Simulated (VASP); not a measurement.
Computed with modified Becke-Johnson potential (mBJ), VASP's PBE PAW potentials (set 64) (plane waves; VASP 6.6.1).

VASP input:

File KPOINTS:
```
Automatic mesh
0
Gamma
2 2 2
0 0 0
```

File POSCAR:
```
Sn16
1
    0.0000000000     6.6461076135     6.6461076135
    6.6461076135     0.0000000000     6.6461076135
    6.6461076135     6.6461076135     0.0000000000
Sn
16
Direct
  0.0000000000   0.0000000000   0.0000000000
  0.1250000000   0.1250000000   0.1250000000
  1.0000000000   0.0000000000   0.5000000000
  0.1250000000   0.1250000000   0.6250000000
  0.0000000000   0.5000000000   0.0000000000
  0.1250000000   0.6250000000   0.1250000000
  1.0000000000   0.5000000000   0.5000000000
  0.1250000000   0.6250000000   0.6250000000
  0.5000000000   0.0000000000   0.0000000000
  0.6250000000   0.1250000000   0.1250000000
  0.5000000000   0.0000000000   0.5000000000
  0.6250000000   0.1250000000   0.6250000000
  0.5000000000   0.5000000000   0.0000000000
  0.6250000000   0.6250000000   0.1250000000
  0.5000000000   0.5000000000   0.5000000000
  0.6250000000   0.6250000000   0.6250000000
```

INCAR:
```
SYSTEM = Sn16
PREC = Accurate; ENCUT = 400; LREAL = Auto
LASPH = .True.
EDIFF = 1E-6; NELM = 200; ALGO = Normal
LMAXMIX = 4; LMIXTAU = .True.
ISMEAR = 0; SIGMA = 0.05
METAGGA = MBJ
ISIF = 0
LWAVE = .False.; LCHARG = .False.
```

POTCAR, in this order: Sn_d (PBE.64 set). Program: vasp_std. Read from the step before: WAVECAR.

Output of the run:

File OUTCAR:
```
 ion  position               nearest neighbor table
   1  0.000  0.000  0.000-   2 2.88   4 2.88   6 2.88  10 2.88
   2  0.125  0.125  0.125-   1 2.88   3 2.88   5 2.88   9 2.88
   3  0.000  0.000  0.500-   2 2.88   4 2.88   8 2.88  12 2.88
   4  0.125  0.125  0.625-   1 2.88   3 2.88   7 2.88  11 2.88
   5  0.000  0.500  0.000-   2 2.88   6 2.88   8 2.88  14 2.88
   6  0.125  0.625  0.125-   1 2.88   5 2.88   7 2.88  13 2.88
   7  0.000  0.500  0.500-   4 2.88   6 2.88   8 2.88  16 2.88
   8  0.125  0.625  0.625-   3 2.88   5 2.88   7 2.88  15 2.88
   9  0.500  0.000  0.000-   2 2.88  10 2.88  12 2.88  14 2.88
  10  0.625  0.125  0.125-   1 2.88   9 2.88  11 2.88  13 2.88
  11  0.500  0.000  0.500-   4 2.88  10 2.88  12 2.88  16 2.88
  12  0.625  0.125  0.625-   3 2.88   9 2.88  11 2.88  15 2.88
  13  0.500  0.500  0.000-   6 2.88  10 2.88  14 2.88  16 2.88
  14  0.625  0.625  0.125-   5 2.88   9 2.88  13 2.88  15 2.88
  15  0.500  0.500  0.500-   8 2.88  12 2.88  14 2.88  16 2.88
  16  0.625  0.625  0.625-   7 2.88  11 2.88  13 2.88  15 2.88
  LATTYP: Found a face centered cubic cell.
 ALAT       =    13.2922152270
 Subroutine PRICEL returns following result:
  LATTYP: Found a face centered cubic cell.
 ALAT       =     6.6461076135
 Subroutine GETGRP returns: Found 48 space group operations
The static configuration has the point symmetry T_d .
 The point group associated with its full space group is O_h .
...
```

### OSZICAR
```
       N       E                     dE             d eps       ncg     rms          rms(c)
DAV:   1     0.470346159053E+04    0.47035E+04   -0.85981E+00   966   0.105E+01    0.229E+00
DAV:   2     0.470262424554E+04   -0.83734E+00   -0.71344E+00   812   0.982E+00    0.381E+00
DAV:   3     0.470256332123E+04   -0.60924E-01   -0.47266E-01  1212   0.152E+00    0.417E+00
DAV:   4     0.470182292100E+04   -0.74040E+00   -0.57312E-01   882   0.303E+00    0.476E+00
DAV:   5     0.470262821374E+04    0.80529E+00   -0.33309E-01   822   0.129E+00    0.400E+00
DAV:   6     0.469816033525E+04   -0.44679E+01   -0.58937E+00   812   0.607E+00    0.898E+00
DAV:   7     0.469964857514E+04    0.14882E+01   -0.40112E-01   824   0.122E+00    0.741E+00
DAV:   8     0.469627385552E+04   -0.33747E+01   -0.10721E+00   908   0.359E+00    0.108E+01
DAV:   9     0.469378167978E+04   -0.24922E+01   -0.49497E-01   986   0.382E+00    0.128E+01
DAV:  10     0.469322928959E+04   -0.55239E+00   -0.96583E-02   862   0.119E+00    0.131E+01
DAV:  11     0.469157552552E+04   -0.16538E+01   -0.11839E-01   954   0.153E+00    0.142E+01
DAV:  12     0.468976110437E+04   -0.18144E+01   -0.10853E-01  1034   0.147E+00    0.156E+01
DAV:  13     0.469587646566E+04    0.61154E+01   -0.14095E+00  1012   0.632E+00    0.109E+01
DAV:  14     0.470042718002E+04    0.45507E+01   -0.89138E-01   990   0.516E+00    0.717E+00
DAV:  15     0.470575167679E+04    0.53245E+01   -0.14420E+00   998   0.661E+00    0.231E+00
DAV:  16     0.470732917515E+04    0.15775E+01   -0.18813E-01   964   0.203E+00    0.892E-01
DAV:  17     0.470751437396E+04    0.18520E+00   -0.13026E-02   980   0.356E-01    0.752E-01
DAV:  18     0.470764614186E+04    0.13177E+00   -0.12888E-02   828   0.245E-01    0.655E-01
DAV:  19     0.470822567339E+04    0.57953E+00   -0.27819E-02  1002   0.890E-01    0.521E-01
DAV:  20     0.470831828250E+04    0.92609E-01   -0.17687E-02   870   0.227E-01    0.361E-01
DAV:  21     0.470824641687E+04   -0.71866E-01   -0.24067E-03   852   0.156E-01    0.306E-01
DAV:  22     0.470798408471E+04   -0.26233E+00   -0.40706E-03   878   0.269E-01    0.923E-02
DAV:  23     0.470794994412E+04   -0.34141E-01   -0.14682E-03   816   0.161E-01    0.781E-02
DAV:  24     0.470796605951E+04    0.16115E-01   -0.39553E-04   932   0.452E-02    0.630E-02
DAV:  25     0.470800099940E+04    0.34940E-01   -0.18968E-04   822   0.392E-02    0.391E-02
DAV:  26     0.470804452471E+04    0.43525E-01   -0.90946E-05   930   0.487E-02    0.220E-02
DAV:  27     0.470805807303E+04    0.13548E-01   -0.20777E-05   622   0.165E-02    0.175E-02
DAV:  28     0.470806191226E+04    0.38392E-02   -0.24691E-05   730   0.125E-02    0.104E-02
DAV:  29     0.470805887877E+04   -0.30335E-02   -0.15635E-05   846   0.200E-02    0.402E-03
DAV:  30     0.470805750020E+04   -0.13786E-02   -0.58538E-06   610   0.561E-03    0.181E-03
DAV:  31     0.470805722055E+04   -0.27965E-03   -0.85036E-07   440   0.489E-03    0.206E-03
DAV:  32     0.470805921952E+04    0.19990E-02   -0.63758E-07   470   0.291E-03    0.606E-04
DAV:  33     0.470805985952E+04    0.64000E-03   -0.40134E-07   426   0.171E-03    0.198E-04
DAV:  34     0.470805978678E+04   -0.72742E-04   -0.88589E-08   438   0.868E-04    0.134E-04
DAV:  35     0.470805979859E+04    0.11814E-04   -0.47323E-08   414   0.562E-04    0.874E-05
DAV:  36     0.470806001488E+04    0.21629E-03   -0.23793E-08   438   0.538E-04    0.200E-04
DAV:  37     0.470806001822E+04    0.33407E-05   -0.15768E-08   438   0.371E-04    0.967E-05
DAV:  38     0.470805998917E+04   -0.29052E-04   -0.91001E-09   438   0.295E-04    0.738E-05
DAV:  39     0.470805999361E+04    0.44361E-05   -0.53511E-09   438   0.197E-04    0.685E-05
DAV:  40     0.470805998710E+04   -0.65093E-05   -0.31558E-09   438   0.146E-04    0.507E-05
DAV:  41     0.470806001200E+04    0.24899E-04   -0.18570E-09   438   0.116E-04    0.633E-05
DAV:  42     0.470805997937E+04   -0.32628E-04   -0.14049E-09   438   0.904E-05    0.383E-05
DAV:  43     0.470805995885E+04   -0.20518E-04   -0.82369E-10   438   0.810E-05    0.190E-05
DAV:  44     0.470805994650E+04   -0.12352E-04   -0.54347E-10   438   0.566E-05    0.114E-05
DAV:  45     0.470805994783E+04    0.13292E-05   -0.27190E-10   438   0.417E-05    0.104E-05
DAV:  46     0.470805994644E+04   -0.13842E-05   -0.16503E-10   438   0.331E-05    0.937E-06
DAV:  47     0.470805994664E+04    0.19881E-06   -0.74949E-11   438   0.331E-05
   1 F= 0.47080599E+04 E0= 0.47080648E+04  d E =-.963592E-02
```

### OUTCAR
```
------------------------ aborting loop because EDIFF is reached ----------------------------------------
  volume of cell :      587.13
      direct lattice vectors                 reciprocal lattice vectors
     0.000000000  6.646107613  6.646107613    -0.075232005  0.075232005  0.075232005
     6.646107613  0.000000000  6.646107613     0.075232005 -0.075232005  0.075232005
     6.646107613  6.646107613  0.000000000     0.075232005  0.075232005 -0.075232005
 POSITION                                       TOTAL-FORCE (eV/Angst)
 -----------------------------------------------------------------------------------
      0.00000      0.00000      0.00000         0.000000      0.000000     -0.000000
      1.66153      1.66153      1.66153        -0.000000     -0.000000      0.000000
      3.32305      3.32305      0.00000        -0.000000     -0.000000     -0.000000
      4.98458      4.98458      1.66153         0.000000      0.000000      0.000000
      3.32305      0.00000      3.32305        -0.000000      0.000000     -0.000000
      4.98458      1.66153      4.98458         0.000000     -0.000000      0.000000
      6.64611      3.32305      3.32305        -0.000000      0.000000     -0.000000
      8.30763      4.98458      4.98458         0.000000     -0.000000      0.000000
      0.00000      3.32305      3.32305         0.000000      0.000000     -0.000000
      1.66153      4.98458      4.98458         0.000000     -0.000000      0.000000
      3.32305      6.64611      3.32305        -0.000000     -0.000000     -0.000000
      4.98458      8.30763      4.98458         0.000000      0.000000      0.000000
      3.32305      3.32305      6.64611         0.000000      0.000000     -0.000000
      4.98458      4.98458      8.30763         0.000000     -0.000000      0.000000
      6.64611      6.64611      6.64611         0.000000     -0.000000     -0.000000
      8.30763      8.30763      8.30763        -0.000000      0.000000      0.000000
 -----------------------------------------------------------------------------------
    total drift:                                0.000000      0.000000     -0.000000
  FREE ENERGIE OF THE ION-ELECTRON SYSTEM (eV)
  ---------------------------------------------------
  free  energy   TOTEN  =      4708.0599466430 eV

  energy  without entropy=     4708.0695825675  energy(sigma->0) =     4708.06476461

     CMBJ =    1.0000

     CMBJA=   -0.0120

     CMBJB=    1.0230

     CMBJE=    0.5000

    CMBJ =    1.2018
```
(Selected blocks of OUTCAR.)

OUTCAR:
```
 val. band max:        4.9983408145   @ k =   0.0000   0.0000   0.0000

 cond. band min:       5.1897758863   @ k =   0.0000   0.0000   0.0000


 Fermi energy:         5.0118920096

 k-point     1 :       0.0000    0.0000    0.0000
  band No.  band energies     occupation
      1     -17.0974      2.00000
      2     -17.0974      2.00000
      3     -17.0974      2.00000
      4     -17.0973      2.00000
      5     -17.0973      2.00000
      6     -17.0973      2.00000
      7     -17.0839      2.00000
      8     -17.0839      2.00000
      9     -17.0839      2.00000
     10     -17.0838      2.00000
     11     -17.0838      2.00000
     12     -17.0837      2.00000
     13     -17.0837      2.00000
     14     -17.0837      2.00000
     15     -17.0557      2.00000
     16     -17.0556      2.00000
     17     -17.0555      2.00000
     18     -17.0319      2.00000
     19     -17.0319      2.00000
     20     -17.0319      2.00000
     21     -17.0317      2.00000
     22     -16.9755      2.00000
     23     -16.9755      2.00000
     24     -16.9722      2.00000
     25     -16.9722      2.00000
     26     -16.9721      2.00000
     27     -16.9721      2.00000
     28     -16.9721      2.00000
     29     -16.9721      2.00000
     30     -16.9292      2.00000
     31     -16.9292      2.00000
     32     -16.9292      2.00000
     33     -16.9291      2.00000
     34     -16.9291      2.00000
     35     -16.9291      2.00000
     36     -16.9291      2.00000
     37     -16.9291      2.00000
     38     -16.8511      2.00000
     39     -16.8511      2.00000
     40     -16.8511      2.00000
     41     -16.8511      2.00000
     42     -16.8511      2.00000
     43     -16.8511      2.00000
     44     -16.7964      2.00000
     45     -16.7964      2.00000
     46     -16.7964      2.00000
     47     -16.7964      2.00000
     48     -16.7963      2.00000
     49     -16.7963      2.00000
     50     -16.7838      2.00000
     51     -16.7838      2.00000
...
```

mBJ is a potential without an energy functional, so only the levels count. Unless said otherwise, spin-orbit coupling is left out, though it shifts the bands of the heavy elements here.

The cell is a supercell of tin in the diamond structure (α-Sn), so other k-points of the primitive cell fold onto Γ. The run is metallic: the level printed as the valence band maximum lies within the smearing of the Fermi energy and is only partly filled, so its distance to the printed conduction band minimum is no band gap. The cell's shape comes from a PBE relaxation.
